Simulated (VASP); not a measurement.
Here is the system:

```cif
data_Se2Ti
_chemical_formula_sum 'Ti1 Se2'
_space_group_name_H-M_alt 'P 1'
_space_group_IT_number 1
_cell_length_a 3.47743
_cell_length_b 3.47743
_cell_length_c 5.89738
_cell_angle_alpha 90.000
_cell_angle_beta 90.000
_cell_angle_gamma 120.000
loop_
_space_group_symop_operation_xyz
  'x, y, z'
loop_
_atom_site_label
_atom_site_type_symbol
_atom_site_fract_x
_atom_site_fract_y
_atom_site_fract_z
_atom_site_occupancy
Ti1 Ti 0.00000 0.00000 0.00000 1
Se1 Se 0.33333 0.66667 0.26195 1
Se2 Se 0.66667 0.33333 0.73805 1
```

Method: PBEsol GGA, VASP's PBE PAW potentials (set 64) (plane waves; VASP). Settings: 480 eV cut-off, 10×10×6 Γ-centred mesh, first-order Methfessel-Paxton smearing of 0.10 eV, potentials Ti_sv Se.

Without a dispersion term in the relaxation, distances and binding between the weakly bound layers, chains or molecules are unreliable, and so is what depends on them.

Each relaxation starts from this cell; other phases were not tried.

**Question.** The cell is relaxed at 1 GPa. What happens?

**Answer.** The volume per atom goes from 20.59 to 20.18 Å³ (-2.0 %), and the cell becomes a = b = 3.4599 Å, c = 5.8410 Å, α = β = 90.00°, γ = 120.00°, space group P-3m1.

**Question.** The cell is relaxed at 2 GPa. What happens?

**Answer.** The volume per atom goes from 20.59 to 19.76 Å³ (-4.0 %), and the cell becomes a = 3.4415 Å, b = 3.4415 Å, c = 5.7789 Å, α = 90.00°, β = 90.00°, γ = 120.00°, space group P-3m1.

Failed runs are left out, and for metals the shear rows, which the mesh's noise covers.

The compound is TiSe2 in the 1T layered structure.
